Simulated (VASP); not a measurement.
## SrZrO3 (strained cubic perovskite): a PBE single-point calculation in VASP

INCAR

```
LCHARG = .FALSE.
SIGMA = 0.02
LREAL = .FALSE.
ISMEAR = -1
LWAVE = .FALSE.
NSW = 0
IBRION = -1
EDIFF = 1E-7
NBANDS = 28
NELM = 120
ISIF = 2
GGA = PE
LASPH = .TRUE.
ENCUT = 520
PREC = Accurate
```

KPOINTS

```
KPOINTS created by Atomic Simulation Environment
0
Gamma
6 6 6
0 0 0
```

KPOINTS_OPT

```
special points
4
Reciprocal
0.0000000000 0.0000000000 0.0000000000 1
0.0000000000 0.5000000000 0.0000000000 1
0.5000000000 0.5000000000 0.0000000000 1
0.5000000000 0.5000000000 0.5000000000 1
```

POSCAR

```
Sr Zr O
 1.0000000000000000
     4.0647142430000001    0.0000000000000000    0.0000000000000000
     0.0000000000000000    4.0647142430000001    0.0000000000000000
     0.0000000000000000    0.0000000000000000    4.1878026655999996
 Sr  Zr  O
   1   1   3
Cartesian
  0.0000000000000000  0.0000000000000000  0.0000000000000000
  2.0323571215000000  2.0323571215000000  2.0939013327999998
  2.0323571215000000  2.0323571215000000  0.0000000000000000
  2.0323571215000000  0.0000000000000000  2.0939013327999998
  0.0000000000000000  2.0323571215000000  2.0939013327999998
```

VASP ran with the recommended PBE PAW datasets (40 valence electrons in the cell).

Command

```
mpirun -np 1 vasp_std
```

From OUTCAR

```
k-points           NKPTS =     40   k-points in BZ     NKDIM =     40   number of bands    NBANDS=     28

   NELECT =      40.0000    total number of electrons

   dimension x,y,z NGX =    30 NGY =   30 NGZ =   32
   dimension x,y,z NGXF=    60 NGYF=   60 NGZF=   64

  energy-cutoff  :      520.00
  volume of cell :       69.19
      direct lattice vectors                 reciprocal lattice vectors
     4.064714243  0.000000000  0.000000000     0.246019754  0.000000000  0.000000000
     0.000000000  4.064714243  0.000000000     0.000000000  0.246019754  0.000000000
     0.000000000  0.000000000  4.187802666     0.000000000  0.000000000  0.238788711

 k-points in reciprocal lattice and weights: KPOINTS created by Atomic Simulation Env
   0.00000000  0.00000000  0.00000000       0.005
   0.16666667  0.00000000  0.00000000       0.019
   0.33333333  0.00000000  0.00000000       0.019
   0.50000000  0.00000000  0.00000000       0.009
   0.16666667  0.16666667  0.00000000       0.019
   0.33333333  0.16666667  0.00000000       0.037
   0.50000000  0.16666667  0.00000000       0.019
   0.33333333  0.33333333  0.00000000       0.019
   ...

 E-fermi :   4.4798

 k-point     1 :       0.0000    0.0000    0.0000
  band No.  band energies     occupation
      1     -42.6856      2.00000
      2     -29.3979      2.00000
      3     -20.9522      2.00000
      4     -20.9522      2.00000
      5     -20.8947      2.00000
      6     -12.6907      2.00000
      7     -12.3606      2.00000
      8     -12.1954      2.00000
      9     -11.3684      2.00000
     10     -11.3416      2.00000
     11     -11.3416      2.00000
     12       2.0773      2.00000
     13       2.2731      2.00000
     14       2.2731      2.00000
     15       2.8819      2.00000
     16       2.9854      2.00000
     17       2.9854      2.00000
     18       3.6800      2.00000
     19       3.7821      2.00000
     20       3.7821      2.00000
     21       7.3671      0.00000
     22       7.3671      0.00000
     23       7.4947      0.00000
     24       8.7694      0.00000
     25       8.8938      0.00000
     26       9.1190      0.00000
     27      11.8724      0.00000
     28      12.3076      0.00000

 k-point     2 :       0.1667    0.0000    0.0000
  band No.  band energies     occupation
      1     -42.6842      2.00000
      2     -29.3954      2.00000
      3     -21.0493      2.00000
      4     -20.9495      2.00000
      5     -20.8919      2.00000
      6     -12.7288      2.00000
      7     -12.2381      2.00000
      8     -12.1059      2.00000
      9     -11.3640      2.00000
     10     -11.3367      2.00000
     11     -11.1746      2.00000
     12       1.9146      2.00000
     13       2.0039      2.00000
     14       2.1767      2.00000
     15       2.6084      2.00000
     16       2.7245      2.00000
     17       2.7823      2.00000
     18       2.9289      2.00000
     19       3.6168      2.00000
     20       3.7258      2.00000
     21       7.4735      0.00000
     22       8.0318      0.00000
     23       8.1464      0.00000
     24       9.2559      0.00000
     25       9.3830      0.00000
     26       9.5214      0.00000
     27      11.9535      0.00000
     28      12.0440      0.00000

 k-point     3 :       0.3333    0.0000    0.0000
  band No.  band energies     occupation
      1     -42.6814      2.00000
      2     -29.3904      2.00000
      3     -21.2313      2.00000
      4     -20.9442      2.00000
      5     -20.8864      2.00000
      6     -12.9283      2.00000
      7     -12.2311      2.00000
      8     -11.4399      2.00000
      9     -11.3554      2.00000
     10     -11.3269      2.00000
     11     -10.9214      2.00000
     12       0.7493      2.00000
     13       1.8465      2.00000
     14       1.9516      2.00000
     15       2.0309      2.00000
     16       2.1641      2.00000
     17       2.3330      2.00000
     18       2.4357      2.00000
     19       3.5567      2.00000
     20       3.6674      2.00000
     21       7.7194      0.00000
     22       9.3773      0.00000
     23       9.4591      0.00000
     24      10.0744      0.00000
     25      10.3286      0.00000
     26      10.8445      0.00000
     27      11.4796      0.00000
     28      12.0008      0.00000

 k-point     4 :       0.5000    0.0000    0.0000
  band No.  band energies     occupation
      1     -42.6800      2.00000
      2     -29.3879      2.00000
      3     -21.3171      2.00000
      4     -20.9416      2.00000
      5     -20.8836      2.00000
      6     -13.0226      2.00000
      7     -12.2268      2.00000
      8     -11.3511      2.00000
      9     -11.3221      2.00000
     10     -11.0593      2.00000
     11     -10.8164      2.00000
     12       0.0459      2.00000
     13       1.7546      2.00000
     14       1.7933      2.00000
     15       1.8207      2.00000
     16       1.9911      2.00000
     17       2.1921      2.00000
     18       2.2791      2.00000
     19       3.5385      2.00000
     20       3.6489      2.00000
     21       7.8661      0.00000
     22      10.1901      0.00000
     23      10.2271      0.00000
     24      10.5373      0.00000
     25      10.7569      0.00000
     26      11.1857      0.00000
     27      11.7894      0.00000
     28      12.2607      0.00000

 k-point     5 :       0.1667    0.1667    0.0000
  band No.  band energies     occupation
      1     -42.6828      2.00000
      2     -29.3928      2.00000
      3     -21.0480      2.00000
      4     -21.0463      2.00000
      5     -20.8892      2.00000
      6     -12.6394      2.00000
      7     -12.1516      2.00000
      8     -12.0946      2.00000
      9     -11.3588      2.00000
     10     -11.2633      2.00000
     11     -11.1030      2.00000
     12       1.5137      2.00000
     13       1.9237      2.00000
     14       2.0307      2.00000
     15       2.2487      2.00000
     16       2.3836      2.00000
     17       2.8926      2.00000
     18       2.9559      2.00000
     19       3.1610      2.00000
     20       3.5235      2.00000
     21       8.0825      0.00000
     22       8.1629      0.00000
     23       8.5076      0.00000
     24       9.6778      0.00000
     25       9.7586      0.00000
     26       9.9610      0.00000
     27      11.9735      0.00000
     28      12.2989      0.00000

 k-point     6 :       0.3333    0.1667    0.0000
  band No.  band energies     occupation
      1     -42.6800      2.00000
      2     -29.3876      2.00000
      3     -21.2302      2.00000
      4     -21.0430      2.00000
      5     -20.8839      2.00000
      6     -12.7489      2.00000
      7     -12.0939      2.00000
      8     -11.6668      2.00000
      9     -11.3483      2.00000
     10     -11.1001      2.00000
     11     -10.9330      2.00000
     12       0.7165      2.00000
     13       1.0372      2.00000
     14       1.7531      2.00000
     15       1.9905      2.00000
     16       2.0314      2.00000
     17       2.3695      2.00000
     18       2.9297      2.00000
     19       3.1268      2.00000
     20       3.4356      2.00000
     21       8.3358      0.00000
     22       9.4300      0.00000
     23       9.4984      0.00000
     24      10.4560      0.00000
     25      10.7604      0.00000
     26      10.9095      0.00000
     27      11.6607      0.00000
     28      12.5043      0.00000

 k-point     7 :       0.5000    0.1667    0.0000
  band No.  band energies     occupation
      1     -42.6786      2.00000
      2     -29.3850      2.00000
      3     -21.3164      2.00000
      4     -21.0409      2.00000
      5     -20.8811      2.00000
      6     -12.8260      2.00000
      7     -12.0697      2.00000
      8     -11.5291      2.00000
      9     -11.3430      2.00000
     10     -10.8731      2.00000
     11     -10.8581      2.00000
     12       0.0404      2.00000
     13       0.7562      2.00000
     14       1.6533      2.00000
     15       1.8334      2.00000
     16       2.0110      2.00000
     17       2.2108      2.00000
     18       2.9265      2.00000
     19       3.0536      2.00000
     20       3.4119      2.00000
     21       8.4636      0.00000
     22      10.1707      0.00000
     23      10.1899      0.00000
     24      10.9403      0.00000
     25      11.1894      0.00000
     26      11.4592      0.00000
     27      11.5472      0.00000
     28      12.3251      0.00000

 ...

  Total        5.0498081      5.0498081      1.3943668      0.0000000     -0.0000000      0.0000000
  in kB      116.9335703    116.9335703     32.2880160      0.0000000     -0.0000000      0.0000000
  external PRESSURE =      88.7183855 kB  Pullay stress =       0.0000000 kB

 POSITION                                       TOTAL-FORCE (eV/Angst)
 -----------------------------------------------------------------------------------
      0.00000      0.00000      0.00000         0.000000      0.000000      0.000000
      2.03236      2.03236      2.09390         0.000000      0.000000      0.000000
      2.03236      2.03236      0.00000         0.000000      0.000000      0.000000
      2.03236      0.00000      2.09390         0.000000      0.000000      0.000000
      0.00000      2.03236      2.09390         0.000000      0.000000      0.000000
 -----------------------------------------------------------------------------------
    total drift:                                0.000000      0.000000     -0.000000

  FREE ENERGIE OF THE ION-ELECTRON SYSTEM (eV)
  ---------------------------------------------------
  free  energy   TOTEN  =       -41.2164344927 eV

  energy  without entropy=      -41.2164344927  energy(sigma->0) =      -41.21643449
```

| Item | Value |
| --- | --- |
| gap between bands v and c | 3.34 eV |
| least direct gap | 3.58 eV |
| pressure | 8.9 GPa |

Band v is the last that the valence electrons fill when counted band by band, and c is the next.

The run took about 64 s on one core of a shared host (Intel Xeon Platinum 8488C) and held 0.26 GiB at most.
